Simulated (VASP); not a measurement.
# CsLiBr2 (CuAu-ordered zincblende type (invented)) (P-4m2) in VASP: a series of runs

Runs on CsLiBr2 (CuAu-ordered zincblende type (invented)). Level: PBE. Tasks: single point, relaxation of the atoms.

All numbers are computed with VASP 6.6.1; they aren't measurements. Logs are shortened: lines on timing, memory, paths and dates and some standing lists are left out, and cuts for length are marked.

**1. The cell of the first run**

Symmetry: P-4m2, No. 115, tetragonal system. The conventional cell has a = 4.826 Å, b = 4.826 Å, c = 7.343 Å, α = 90.00°, β = 90.00°, γ = 90.00°. Within 3.5 Å of Li (site symmetry -4m2) lie 4 Br at 2.68 Å. Cs (site symmetry -4m2) has 4 Br at 3.48 Å within 4.6 Å. Br (site symmetry 2mm) has 2 Li at 2.68 Å and 2 Cs at 3.48 Å within 3.5 Å.

**2. Single point, PBE (strain hydro of +0.005, then relaxed in part)**

Input file INCAR:

```
SYSTEM = CsLiBr2
PREC = Accurate ; ENCUT = 520
EDIFF = 1E-7 ; ISMEAR = 0
SIGMA = 0.01 ; LREAL = .False.
LASPH = .True. ; NELM = 80
ALGO = Normal ; ISIF = 2
LWAVE = .False. ; LCHARG = .True.
GGA = PE ; LELF = .True.
LVHAR = .True. ; NBANDS = 21
```

Input file KPOINTS:

```
regular mesh
0
Gamma
  4 4 2
  0 0 0
```

Input file POSCAR:

```
CsLiBr2
1.0
    4.8261638293      0.0000000000      0.0000000000
    0.0000000000      4.8261638293      0.0000000000
    0.0000000000      0.0000000000      7.3430480232
Li Cs Br
1 1 2
Direct
    0.0000000000      0.0000000000      0.0000000000
    0.5000000000      0.5000000000      0.5000000000
    0.0000000000      0.5000000000      0.1589379535
    0.5000000000      0.0000000000      0.8410620465
```

Potentials or basis: VASP PAW PBE potentials, release 64 (Li_sv, Cs_sv, Br).

Started as:

```console
> cat potpaw_PBE.64/Li_sv/POTCAR potpaw_PBE.64/Cs_sv/POTCAR potpaw_PBE.64/Br/POTCAR > POTCAR
> mpirun -np 1 vasp_std > vasp.out
```

OUTCAR:

```text
SYSTEM = CsLiBr2
   PREC = Accurate
   ENCUT = 520
   EDIFF = 1E-7
   ISMEAR = 0
   LREAL = .False.
   LASPH = .True.
   NELM = 80
   ISIF = 2
   GGA = PE

 ion  position               nearest neighbor table
   1  0.000  0.000  0.000-   3 2.68   4 2.68   3 2.68   4 2.68
   2  0.500  0.500  0.500-
   3  0.000  0.500  0.159-   1 2.68   1 2.68
   4  0.500  0.000  0.841-   1 2.68   1 2.68

  LATTYP: Found a simple tetragonal cell.
 ALAT       =     4.8261638293
 C/A-ratio  =     1.5215082378

  Lattice vectors:

 A1 = (   4.8261638293,   0.0000000000,   0.0000000000)
 A2 = (   0.0000000000,   4.8261638293,   0.0000000000)
 A3 = (   0.0000000000,   0.0000000000,   7.3430480232)

Analysis of symmetry for initial positions (statically):
=====================================================================
 Subroutine PRICEL returns:
 Original cell was already a primitive cell.

 Routine SETGRP: Setting up the symmetry group for a
 simple tetragonal supercell.

 Subroutine GETGRP returns: Found  8 space group operations
 (whereof  8 operations were pure point group operations)
 out of a pool of 16 trial point group operations.

The static configuration has the point symmetry D_2d.

Analysis of symmetry for dynamics (positions and initial velocities):
=====================================================================
 Subroutine PRICEL returns:
 Original cell was already a primitive cell.

 Routine SETGRP: Setting up the symmetry group for a
 simple tetragonal supercell.

 Subroutine GETGRP returns: Found  8 space group operations
 (whereof  8 operations were pure point group operations)
 out of a pool of 16 trial point group operations.

The dynamic configuration has the point symmetry D_2d.

 Subroutine INISYM returns: Found  8 space group operations
 (whereof  8 operations are pure point group operations),
 and found     1 'primitive' translations

----------------------------------------------------------------------------------------

                                     Primitive cell

  volume of cell :     171.0332

  direct lattice vectors                    reciprocal lattice vectors
     4.826163829  0.000000000  0.000000000     0.207203907  0.000000000  0.000000000
     0.000000000  4.826163829  0.000000000     0.000000000  0.207203907  0.000000000
     0.000000000  0.000000000  7.343048023     0.000000000  0.000000000  0.136183230

  length of vectors
     4.826163829  4.826163829  7.343048023     0.207203907  0.207203907  0.136183230
[... 72 lines left out ...]
   EDIFF  = 0.1E-06   stopping-criterion for ELM
   LREAL  =      F    real-space projection
   EDIFFG = 0.1E-05   stopping-criterion for IOM
   NSW    =      0    number of steps for IOM
   IBRION =     -1    ionic relax: 0-MD 1-quasi-New 2-CG
   NFREE  =      0    steps in history (QN), initial steepest desc. (CG)
   ISIF   =      2    stress and relaxation
   ISYM   =      2    0-nonsym 1-usesym 2-fastsym
   POTIM  = 0.5000    time-step for ionic-motion
   TEBEG  =    0.0;   TEEND  =   0.0 temperature during run
   PSTRESS=    0.0 pullay stress
   NELECT =      26.0000    total number of electrons
   NUPDOWN=      -1.0000    fix difference up-down
   EMIN   =  10.00;   EMAX   =-10.00  energy-range for DOS
   EFERMI =   0.00;   METHOD = LEGACY
   ISMEAR =     0;   SIGMA  =   0.01  broadening in eV -4-tet -1-fermi 0-gaus
   EFERMI_NEDOS =   21; number of points for ismear=-14 and -15
   IALGO  =     38    algorithm
   IMIX   =      4    mixing-type and parameters
     AMIX     =   0.40;   BMIX     =  1.00
     AMIX_MAG =   1.60;   BMIX_MAG =  1.00
  volume/ion in A,a.u.               =      42.76       288.55
  Fermi-wavevector in a.u.,A,eV,Ry     =   0.873720  1.651092 10.386514  0.763387
  Thomas-Fermi vector in A             =   1.993151
   LORBIT       =      0    0 simple, 1 ext, 2 COOP (PROOUT), +10 PAW based schemes
   GGA     = PE    functional components
   LHFCALC =     F    Hartree Fock is set to
   AEXX    =    0.0000 exact exchange contribution
   IVDW    =     0    specifies the selected vdW correction
   LEPSILON=     F    determine dielectric tensor
   LRPA    =     F    only Hartree local field effects (RPA)
 non-spin polarized calculation
 Gauss-broadening in eV      SIGMA  =   0.01
  energy-cutoff  :      520.00
  volume of cell :      171.03
 maximum number of plane-waves:      4656
 NGX is ok and might be reduce to    36
   NGX = 17   NGY = 17   NGZ = 27

 number of electron      25.9999988 magnetization

 Free energy of the ion-electron system (eV)
  ---------------------------------------------------
  ext. energy  EPLUGINS =         0.00000000
  ---------------------------------------------------
  free energy    TOTEN  =       -12.31866641 eV

  energy without entropy =      -12.31866641  energy(sigma->0) =      -12.31866641

 E-fermi :  -1.4882     XC(G=0):  -6.5497

 val. band max:       -1.5806998697   @ k =   0.5000   0.5000   0.0000
 cond. band min:       1.9073958877   @ k =   0.0000   0.0000   0.0000
 fundamental gap:      3.4880957574
 Fermi energy:        -1.4882239033

 k-point     1 :       0.0000    0.0000    0.0000
  band No.  band energies     occupation
      1     -46.1323      2.00000
      2     -21.6891      2.00000
      3     -14.1927      2.00000
      4     -14.0530      2.00000
      5      -8.5061      2.00000
      6      -8.5061      2.00000
[... 277 lines left out ...]
     20       7.0107      0.00000
     21       7.3383      0.00000

------------------------ aborting loop because EDIFF is reached ----------------------------------------

  FORCE on cell =-STRESS in cart. coord.  units (eV):
  Direction    XX          YY          ZZ          XY          YZ          ZX
  --------------------------------------------------------------------------------------
  -------------------------------------------------------------------------------------
  Total       -0.1381213     -0.1381213     -0.1523981      0.0000000      0.0000000      0.0000000
  in kB       -1.2938703     -1.2938703     -1.4276099      0.0000000      0.0000000      0.0000000
  external PRESSURE =      -1.3384502 kB  Pullay stress =       0.0000000 kB

 VOLUME and BASIS-vectors are now :
 -----------------------------------------------------------------------------
  energy-cutoff  :      520.00
  volume of cell :      171.03
      direct lattice vectors                 reciprocal lattice vectors
     4.826163829  0.000000000  0.000000000     0.207203907  0.000000000  0.000000000
     0.000000000  4.826163829  0.000000000     0.000000000  0.207203907  0.000000000
     0.000000000  0.000000000  7.343048023     0.000000000  0.000000000  0.136183230

 POSITION                                       TOTAL-FORCE (eV/Angst)
 -----------------------------------------------------------------------------------
      0.00000      0.00000      0.00000        -0.000000     -0.000000      0.000000
      2.41308      2.41308      3.67152         0.000000      0.000000      0.000000
      0.00000      2.41308      1.16709         0.000000     -0.000000     -0.004404
      2.41308      0.00000      6.17596         0.000000     -0.000000      0.004404
 -----------------------------------------------------------------------------------
    total drift:                                0.000000      0.000000      0.000000

  FREE ENERGIE OF THE ION-ELECTRON SYSTEM (eV)
  ---------------------------------------------------
  free  energy   TOTEN  =       -12.3186664122 eV

  energy  without entropy=      -12.3186664122  energy(sigma->0) =      -12.31866641
```

Wall time 19 s (1 thread of Intel Xeon 6975P-C (Granite Rapids), shared host); peak memory 0.25 GiB.

What came out:

| Property | Result |
| --- | --- |
| Free energy | -12.3187 eV |
| Largest force | 0.004 eV/Å |
| Band gap on the k mesh | 3.49 eV (least direct gap 3.77 eV) |

Forces in eV/Å, atoms in the order of the input:
```
Li   0.000  0.000  0.000
Cs   0.000  0.000  0.000
Br   0.000  0.000 -0.004
Br   0.000  0.000  0.004
```

Caveat: the k points lie up to 0.43 Å⁻¹ apart; the cell differs from its parent crystal (strain hydro of +0.005, then relaxed in part); the cutoff is under 1.25 times the usual one of these potentials, so pressure, stress and relaxed cells hold a basis-set (Pulay) error; spin-orbit coupling is left out, which moves the levels of the heavy elements. A k mesh can miss the band edges.

**3. Relaxation of the atoms, PBE (strain hydro of +0.005)**

Input file INCAR:

```
ALGO = Normal
EDIFF = 1E-7
EDIFFG = -0.002
ENCUT = 520
GGA = PE
IBRION = 2
ISIF = 2
ISMEAR = 0
LASPH = True
LCHARG = False
LREAL = False
LWAVE = False
NELM = 100
NSW = 50
PREC = Accurate
SIGMA = 0.01
```

Input file KPOINTS:

```
k-points
0
Gamma
  4 4 2
```

Changes to POSCAR since step 2:

```diff
@@ -10,3 +10,3 @@
     0.5000000000      0.5000000000      0.5000000000
-    0.0000000000      0.5000000000      0.1589379535
-    0.5000000000      0.0000000000      0.8410620465
+    0.0000000000      0.5000000000      0.1583774535
+    0.5000000000      0.0000000000      0.8416225465
```

Potentials or basis: VASP PAW PBE potentials, release 64 (Li_sv, Cs_sv, Br).

Started as:

```console
> cat potpaw_PBE.64/Li_sv/POTCAR potpaw_PBE.64/Cs_sv/POTCAR potpaw_PBE.64/Br/POTCAR > POTCAR
> mpirun -np 1 vasp_std > vasp.out
```

It took 34 s on 1 thread of Intel Xeon 6975P-C (Granite Rapids), shared host; peak memory 0.27 GiB.

It converged, with:

* Free energy: -12.3187 eV
* Energy gained by relaxing: 0.0 meV/atom
* Ionic steps: 4
* Band gap on the k mesh: 3.49 eV (least direct gap 3.76 eV)

Final structure:
```cif
data_structure
_symmetry_space_group_name_H-M 'P 1'
_symmetry_Int_Tables_number 1
_cell_length_a 4.8262
_cell_length_b 4.8262
_cell_length_c 7.3430
_cell_angle_alpha 90.000
_cell_angle_beta 90.000
_cell_angle_gamma 90.000
_cell_volume 171.03
loop_
_atom_site_label
_atom_site_type_symbol
_atom_site_fract_x
_atom_site_fract_y
_atom_site_fract_z
_atom_site_occupancy
Li1 Li 0.00000 0.00000 0.00000 1
Cs1 Cs 0.50000 0.50000 0.50000 1
Br1 Br 0.00000 0.50000 0.15875 1
Br2 Br 0.50000 0.00000 0.84125 1
```

Levels at points of the mesh, in eV from the valence-band top:
| k point | band 10 | band 11 | band 12 | band 13 | band 14 | band 15 | band 16 | band 17 |
| --- | --- | --- | --- | --- | --- | --- | --- | --- |
| (0.00, 0.00, 0.00) | -1.05 | -0.46 | -0.28 | -0.28 | 3.49 | 4.81 | 5.84 | 7.17 |
| (0.50, 0.00, 0.00) | -0.91 | -0.43 | -0.41 | -0.33 | 5.11 | 5.78 | 5.94 | 6.86 |
| (0.50, 0.50, 0.00) | -0.88 | -0.77 | -0.77 | 0.00 | 4.83 | 5.95 | 5.95 | 8.04 |
| (0.00, 0.00, 0.50) | -0.99 | -0.75 | -0.20 | -0.20 | 4.24 | 5.12 | 5.83 | 6.00 |
| (0.50, 0.00, 0.50) | -0.91 | -0.52 | -0.35 | -0.16 | 5.43 | 5.50 | 6.21 | 6.51 |
| (0.50, 0.50, 0.50) | -0.83 | -0.72 | -0.72 | -0.36 | 4.94 | 5.57 | 5.57 | 8.30 |

Caveat: the k points lie up to 0.43 Å⁻¹ apart; the cell differs from its parent crystal (strain hydro of +0.005); the cutoff is under 1.25 times the usual one of these potentials, so pressure, stress and relaxed cells hold a basis-set (Pulay) error; spin-orbit coupling is left out, which moves the levels of the heavy elements. A k mesh can miss the band edges.
